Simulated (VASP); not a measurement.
# Si (P6_3/mmc) in VASP: further runs, part 2 of 2

VASP 6.6.1.

**4. Single point, PBE (uniaxial z strain +2.5%)**

INCAR

```
  PREC = Accurate
  ENCUT = 520
  EDIFF = 1E-6
  ISMEAR = -1
  SIGMA = 0.02
  LREAL = False
  LASPH = True
  NELM = 60
  ALGO = Normal
  ISIF = 2
  LWAVE = False
  LCHARG = False
  GGA = PE
  NBANDS = 16
```

KPOINTS

```
Automatic mesh
0
Gamma
  12 12 4
```

POSCAR

```
Si
1.0
    3.8321295636      0.0000000000      0.0000000000
   -1.9160647818      3.3187215526      0.0000000000
    0.0000000000      0.0000000000      6.4997472604
Si
4
Direct
    0.3333333333      0.6666666667      0.0018001032
    0.6666666667      0.3333333333      0.5018001032
    0.3333333333      0.6666666667      0.3731998968
    0.6666666667      0.3333333333      0.8731998968
```

Potentials or basis: VASP PAW PBE potentials, release 64 (Si).

On the command line:

```sh
$ cat potpaw_PBE.64/Si/POTCAR > POTCAR
$ mpirun -np 1 vasp_std > vasp.out
```

OUTCAR:

```text
PREC = Accurate
   ENCUT = 520
   EDIFF = 1E-6
   ISMEAR = -1
   LREAL = False
   LASPH = True
   NELM = 60
   ISIF = 2
   GGA = PE

 ion  position               nearest neighbor table
   1  0.333  0.667  0.002-   4 2.37   4 2.37   4 2.37   3 2.41
   2  0.667  0.333  0.502-   3 2.37   3 2.37   3 2.37   4 2.41
   3  0.333  0.667  0.373-   2 2.37   2 2.37   2 2.37   1 2.41
   4  0.667  0.333  0.873-   1 2.37   1 2.37   1 2.37   2 2.41

  LATTYP: Found a hexagonal cell.
 ALAT       =     3.8321295636
 C/A-ratio  =     1.6961188688

  Lattice vectors:

 A1 = (   3.8321295636,   0.0000000000,   0.0000000000)
 A2 = (  -1.9160647818,   3.3187215526,   0.0000000000)
 A3 = (   0.0000000000,   0.0000000000,   6.4997472604)

Analysis of symmetry for initial positions (statically):
=====================================================================
 Subroutine PRICEL returns:
 Original cell was already a primitive cell.

 Routine SETGRP: Setting up the symmetry group for a
 hexagonal supercell.

 Subroutine GETGRP returns: Found 24 space group operations
[... 172 lines left out ...]

 val. band max:        5.8003370693   @ k =   0.0000   0.0000   0.0000
 cond. band min:       6.3521262677   @ k =   0.5000   0.0000   0.0000
 fundamental gap:      0.5517891984
 Fermi energy:         6.0716037464

 k-point     1 :       0.0000    0.0000    0.0000
  band No.  band energies     occupation
      1      -6.2449      2.00000
      2      -4.1622      2.00000
      3      -1.3506      2.00000
      4       4.4274      2.00000
      5       4.4274      2.00000
      6       5.2831      2.00000
[... 433 lines left out ...]
      3      -0.8730      2.00000
      4       0.8294      2.00000
      5       1.5529      2.00000
      6       3.3149      2.00000
[... 8 lines left out ...]
     15      12.6944      0.00000
     16      13.1665      0.00000

 [... further k-points ...]

------------------------ aborting loop because EDIFF is reached ----------------------------------------

  FORCE on cell =-STRESS in cart. coord.  units (eV):
  Direction    XX          YY          ZZ          XY          YZ          ZX
  --------------------------------------------------------------------------------------
  -------------------------------------------------------------------------------------
  Total        0.2212252      0.2212252     -2.0642786      0.0000000      0.0000000      0.0000000
  in kB        4.2878306      4.2878306    -40.0102637      0.0000000      0.0000000      0.0000000
  external PRESSURE =     -10.4782008 kB  Pullay stress =       0.0000000 kB

 VOLUME and BASIS-vectors are now :
 -----------------------------------------------------------------------------
  energy-cutoff  :      520.00
  volume of cell :       82.66
      direct lattice vectors                 reciprocal lattice vectors
     3.832129564  0.000000000  0.000000000     0.260951511  0.150660425  0.000000000
    -1.916064782  3.318721553  0.000000000     0.000000000  0.301320850  0.000000000
     0.000000000  0.000000000  6.499747260     0.000000000  0.000000000  0.153852136

 POSITION                                       TOTAL-FORCE (eV/Angst)
 -----------------------------------------------------------------------------------
     -0.00000      2.21248      0.01170        -0.000000      0.000000      0.010794
      1.91606      1.10624      3.26157         0.000000      0.000000      0.010794
     -0.00000      2.21248      2.42571        -0.000000     -0.000000     -0.010794
      1.91606      1.10624      5.67558         0.000000     -0.000000     -0.010794
 -----------------------------------------------------------------------------------
    total drift:                               -0.000000      0.000000     -0.000000

  FREE ENERGIE OF THE ION-ELECTRON SYSTEM (eV)
  ---------------------------------------------------
  free  energy   TOTEN  =       -21.6335089131 eV

  energy  without entropy=      -21.6335089077  energy(sigma->0) =      -21.63350891
```

Wall time 56 s (1 thread of Intel Xeon Platinum 8488C (Sapphire Rapids), shared host); peak memory 0.21 GiB.

What came out:

* Free energy: -21.6335 eV
* Pressure: -1.0 GPa
* Largest force: 0.011 eV/Å
* Band gap on the k mesh: 0.55 eV, indirect (least direct gap 1.22 eV)

Forces on the atoms (eV/Å):
```
Si   0.000  0.000  0.011
Si   0.000  0.000  0.011
Si   0.000  0.000 -0.011
Si   0.000  0.000 -0.011
```

Levels at points of the mesh, in eV from the valence-band top:
| k point | band 5 | band 6 | band 7 | band 8 | band 9 | band 10 | band 11 | band 12 |
| --- | --- | --- | --- | --- | --- | --- | --- | --- |
| (0.00, 0.00, 0.00) | -1.37 | -0.52 | 0.00 | 0.00 | 1.22 | 1.83 | 2.10 | 2.10 |
| (0.50, 0.00, 0.00) | -4.58 | -2.94 | -2.91 | -1.45 | 0.55 | 2.25 | 2.83 | 3.14 |
| (0.00, 0.00, 0.50) | -0.83 | -0.83 | -0.83 | -0.83 | 1.92 | 1.92 | 3.02 | 3.02 |
| (0.50, 0.00, 0.50) | -2.55 | -2.55 | -2.33 | -2.33 | 0.83 | 0.83 | 1.64 | 1.64 |

Caveat: the cell differs from its parent crystal (uniaxial z strain +2.5%). A k mesh can miss the band edges.

**5. Single point, PBE (epitaxial xy strain +2.5%)**

INCAR

```
SYSTEM = Si
  PREC = Accurate
  ENCUT = 520
  EDIFF = 1E-6
  ISMEAR = -1
  SIGMA = 0.02
  LREAL = .False.
  LASPH = .True.
  NELM = 80
  ALGO = Normal
  ISIF = 2
  LWAVE = .False.
  LCHARG = .False.
  GGA = PE
  NBANDS = 16
```

KPOINTS

```
Automatic mesh
0
Gamma
  12 12 4
  0 0 0
```

POSCAR

```
Si
1.0
    3.9279328026      0.0000000000      0.0000000000
   -1.9639664013      3.4016895914      0.0000000000
    0.0000000000      0.0000000000      6.2979579799
Si
4
Direct
    0.3333333333      0.6666666667     -0.0013027245
    0.6666666667      0.3333333333      0.4986972755
    0.3333333333      0.6666666667      0.3763027245
    0.6666666667      0.3333333333      0.8763027245
```

Potentials or basis: VASP PAW PBE potentials, release 64 (Si).

On the command line:

```sh
$ cat potpaw_PBE.64/Si/POTCAR > POTCAR
$ mpirun -np 1 vasp_std > vasp.out
```

OUTCAR:

```text
SYSTEM = Si
   PREC = Accurate
   ENCUT = 520
   EDIFF = 1E-6
   ISMEAR = -1
   LREAL = .False.
   LASPH = .True.
   NELM = 80
   ISIF = 2
   GGA = PE

 ion  position               nearest neighbor table
   1  0.333  0.667  0.999-   3 2.38   4 2.40   4 2.40   4 2.40
   2  0.667  0.333  0.499-   4 2.38   3 2.40   3 2.40   3 2.40
   3  0.333  0.667  0.376-   1 2.38   2 2.40   2 2.40   2 2.40
   4  0.667  0.333  0.876-   2 2.38   1 2.40   1 2.40   1 2.40

  LATTYP: Found a hexagonal cell.
 ALAT       =     3.9279328026
 C/A-ratio  =     1.6033772206

  Lattice vectors:

 A1 = (   3.9279328026,   0.0000000000,   0.0000000000)
 A2 = (  -1.9639664013,   3.4016895914,   0.0000000000)
 A3 = (   0.0000000000,   0.0000000000,   6.2979579799)

Analysis of symmetry for initial positions (statically):
=====================================================================
 Subroutine PRICEL returns:
 Original cell was already a primitive cell.

 Routine SETGRP: Setting up the symmetry group for a
 hexagonal supercell.

 Subroutine GETGRP returns: Found 24 space group operations
 (whereof  6 operations were pure point group operations)
[... 174 lines left out ...]
 fundamental gap:      0.4062928645
 Fermi energy:         5.7204959594

 k-point     1 :       0.0000    0.0000    0.0000
  band No.  band energies     occupation
      1      -6.3044      2.00000
      2      -3.9674      2.00000
      3      -1.3786      2.00000
      4       3.9481      2.00000
      5       3.9481      2.00000
      6       5.3924      2.00000
[... 433 lines left out ...]
      3      -1.0905      2.00000
      4       0.6732      2.00000
      5       1.5440      2.00000
      6       2.9541      2.00000
[... 8 lines left out ...]
     15      12.3454      0.00000
     16      12.4528      0.00000

 [... further k-points ...]

------------------------ aborting loop because EDIFF is reached ----------------------------------------

  FORCE on cell =-STRESS in cart. coord.  units (eV):
  Direction    XX          YY          ZZ          XY          YZ          ZX
  --------------------------------------------------------------------------------------
  -------------------------------------------------------------------------------------
  Total       -2.1256928     -2.1256928      0.4711706      0.0000000      0.0000000      0.0000000
  in kB      -40.4718078    -40.4718078      8.9707810      0.0000000      0.0000000      0.0000000
  external PRESSURE =     -23.9909449 kB  Pullay stress =       0.0000000 kB

 VOLUME and BASIS-vectors are now :
 -----------------------------------------------------------------------------
  energy-cutoff  :      520.00
  volume of cell :       84.15
      direct lattice vectors                 reciprocal lattice vectors
     3.927932803  0.000000000  0.000000000     0.254586840  0.146985781  0.000000000
    -1.963966401  3.401689591  0.000000000     0.000000000  0.293971561  0.000000000
     0.000000000  0.000000000  6.297957980     0.000000000  0.000000000  0.158781625

 POSITION                                       TOTAL-FORCE (eV/Angst)
 -----------------------------------------------------------------------------------
     -0.00000      2.26779      6.28975        -0.000000      0.000000     -0.022766
      1.96397      1.13390      3.14077         0.000000      0.000000     -0.022766
     -0.00000      2.26779      2.36994        -0.000000      0.000000      0.022766
      1.96397      1.13390      5.51892         0.000000     -0.000000      0.022766
 -----------------------------------------------------------------------------------
    total drift:                               -0.000000      0.000000     -0.000000

  FREE ENERGIE OF THE ION-ELECTRON SYSTEM (eV)
  ---------------------------------------------------
  free  energy   TOTEN  =       -21.6119845333 eV

  energy  without entropy=      -21.6119843822  energy(sigma->0) =      -21.61198446
```

It took 50 s on 1 thread of Intel Xeon Platinum 8488C (Sapphire Rapids), shared host; peak memory 0.21 GiB.

Results:

- Free energy: -21.6120 eV
- Pressure: -2.4 GPa
- Largest force: 0.023 eV/Å
- Band gap on the k mesh: 0.41 eV, indirect (least direct gap 0.61 eV)

Forces on the atoms (eV/Å):
```
Si   0.000  0.000 -0.023
Si   0.000  0.000 -0.023
Si   0.000  0.000  0.023
Si   0.000  0.000  0.023
```

Stress tensor (GPa, compression positive):
```
-4.05  0.00  0.00
 0.00 -4.05  0.00
 0.00  0.00  0.90
```

Levels at points of the mesh, in eV from the valence-band top:
```
           k point  band 4  band 5  band 6  band 7  band 8  band 9  band 10  band 11  band 12  band 13
(0.00, 0.00, 0.00)   -1.57   -1.57   -0.13    0.00    0.00    0.61     1.94     1.94     2.77     2.96
(0.50, 0.00, 0.00)   -5.71   -4.40   -2.99   -2.76   -1.32    0.41     2.34     3.15     3.26     4.71
(0.00, 0.00, 0.50)   -3.90   -0.96   -0.96   -0.96   -0.96    1.46     1.46     2.94     2.94     2.94
(0.50, 0.00, 0.50)   -7.03   -2.34   -2.34   -2.17   -2.17    0.99     0.99     1.87     1.87     5.69
```

Caveat: the cell differs from its parent crystal (epitaxial xy strain +2.5%). A k mesh can miss the band edges.

**6. Single point, PBE (strain +1.5%)**

INCAR

```
  PREC = Accurate
  ENCUT = 520
  EDIFF = 1E-6
  ISMEAR = -1
  SIGMA = 0.02
  LREAL = F
  LASPH = T
  NELM = 80
  ALGO = Normal
  ISIF = 2
  LWAVE = F
  LCHARG = F
  GGA = PE
  NBANDS = 16
```

KPOINTS

```
Automatic mesh
0
Gamma
  12 12 4
```

POSCAR

```
Si
1.0
    3.8896115070      0.0000000000      0.0000000000
   -1.9448057535      3.3685023759      0.0000000000
    0.0000000000      0.0000000000      6.4363350920
Si
4
Direct
    0.3333333333      0.6666666667      0.0004593000
    0.6666666667      0.3333333333      0.5004593000
    0.3333333333      0.6666666667      0.3745407000
    0.6666666667      0.3333333333      0.8745407000
```

Potentials or basis: VASP PAW PBE potentials, release 64 (Si).

On the command line:

```sh
$ cat potpaw_PBE.64/Si/POTCAR > POTCAR
$ mpirun -np 1 vasp_std > vasp.out
```

Wall time 49 s (1 thread of Intel Xeon Platinum 8488C (Sapphire Rapids), shared host); peak memory 0.21 GiB.

The run converged. Its results:

| Quantity | Value |
| --- | --- |
| Free energy | -21.6342 eV |
| Pressure | -2.6 GPa |
| Largest force | 0.006 eV/Å |
| Band gap on the k mesh | 0.52 eV, indirect (least direct gap 0.93 eV) |

Forces on the atoms (eV/Å):
```
Si   0.000  0.000 -0.006
Si   0.000  0.000 -0.006
Si   0.000  0.000  0.006
Si   0.000  0.000  0.006
```

Stress tensor (GPa, compression positive):
```
-2.54  0.00  0.00
 0.00 -2.54  0.00
 0.00  0.00 -2.83
```

Levels at points of the mesh, in eV from the valence-band top:
```csv
k point,band 6,band 7,band 8,band 9,band 10,band 11
"(0.00, 0.00, 0.00)",-0.32,0.00,0.00,0.93,2.04,2.04
"(0.50, 0.00, 0.00)",-2.91,-2.81,-1.38,0.52,2.28,3.04
"(0.00, 0.00, 0.50)",-0.87,-0.87,-0.87,1.69,1.69,2.99
"(0.50, 0.00, 0.50)",-2.35,-2.30,-2.30,0.92,0.92,1.75
```

Caveat: the cell differs from its parent crystal (strain +1.5%). A k mesh can miss the band edges.

**7. Overview**

```tsv
cell	gap on the mesh (eV)	pressure (GPa)	largest force (eV/Å)
a = 3.755, b = 3.755, c = 6.386 Å, angles 90.0, 90.0, 120.0°, 4 atoms	0.42	4.5	0.01
a = 3.832, b = 3.832, c = 6.341 Å, angles 90.0, 90.0, 120.0°, 4 atoms	0.43	1.2	-
a = 3.832, b = 3.832, c = 6.500 Å, angles 90.0, 90.0, 120.0°, 4 atoms	0.55	-1.0	0.01
a = 3.928, b = 3.928, c = 6.298 Å, angles 90.0, 90.0, 120.0°, 4 atoms	0.41	-2.4	0.02
a = 3.890, b = 3.890, c = 6.436 Å, angles 90.0, 90.0, 120.0°, 4 atoms	0.52	-2.6	0.01
```

Alike in all rows: task single point; level PBE; potentials or basis VASP PAW PBE potentials, release 64 (Si); no spin polarisation; k mesh 12 × 12 × 4; cutoff (eV) 520; smearing fermi-dirac 0.02 eV.

Total energies depend on the potentials used, so only differences within one code and one set of settings carry meaning.
